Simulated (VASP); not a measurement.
OSZICAR of a VASP run on MnAs (NiAs type):

**OSZICAR**
```
       N       E                     dE             d eps       ncg     rms          rms(c)
DAV:   1     0.302681032208E+03    0.30268E+03   -0.17424E+04 14320   0.123E+03
DAV:   2    -0.436121477449E+01   -0.30704E+03   -0.29477E+03 13010   0.368E+02
DAV:   3    -0.214528140810E+02   -0.17092E+02   -0.16671E+02 14776   0.939E+01
DAV:   4    -0.218073204993E+02   -0.35451E+00   -0.35337E+00 14106   0.129E+01
DAV:   5    -0.218118819068E+02   -0.45614E-02   -0.45598E-02 14536   0.170E+00    0.161E+01
DAV:   6    -0.229792213960E+02   -0.11673E+01   -0.28884E+01 13472   0.573E+01    0.202E+01
DAV:   7    -0.228707711864E+02    0.10845E+00   -0.40285E+00 13338   0.222E+01    0.850E+00
DAV:   8    -0.228999711984E+02   -0.29200E-01   -0.48728E-01 15034   0.689E+00    0.480E+00
DAV:   9    -0.228882735894E+02    0.11698E-01   -0.11372E-01 14158   0.289E+00    0.128E+00
DAV:  10    -0.228991971636E+02   -0.10924E-01   -0.55514E-02 14608   0.247E+00    0.365E-01
DAV:  11    -0.229009371210E+02   -0.17400E-02   -0.41342E-03 13640   0.676E-01    0.142E-01
DAV:  12    -0.229009957679E+02   -0.58647E-04   -0.30358E-04 14516   0.152E-01    0.526E-02
DAV:  13    -0.229010270680E+02   -0.31300E-04   -0.14245E-04 15002   0.730E-02    0.337E-02
DAV:  14    -0.229010347768E+02   -0.77088E-05   -0.12110E-05 13756   0.353E-02    0.148E-02
DAV:  15    -0.229010347003E+02    0.76471E-07   -0.55225E-06 13628   0.179E-02
   1 F= -.22901035E+02 E0= -.22901244E+02  d E =0.626549E-03  mag=     8.0182
```

### Question
Which electronic solver shows in the log?

### Answer
It is blocked Davidson (ALGO = Normal, or the opening steps of other solvers). The INCAR had ALGO = Normal.

### Question
How was spin treated?

### Answer
Collinear spin (ISPIN = 2): the summary line carries one mag value, 8.02 μB in the cell.

### Question
Can the final energy be trusted as converged?

### Answer
The run converged. It stopped with EDIFF = 1E-6, NELM = 100 (PBE GGA + U (Dudarev), plane waves, VASP's PBE PAW potentials (set 64)). The moments were started parallel, and other spin orders were not tried in this run.

The compound is MnAs in the NiAs type structure. The cell was not relaxed at this level, atoms are displaced from their ideal sites. The run is one of a series of settings (LDAU = .TRUE., LDAUJ = 0 0, LDAUL = 2 -1, LDAUTYPE = 2, LDAUU = 5.0 0 against the base run), some of them coarse on purpose.
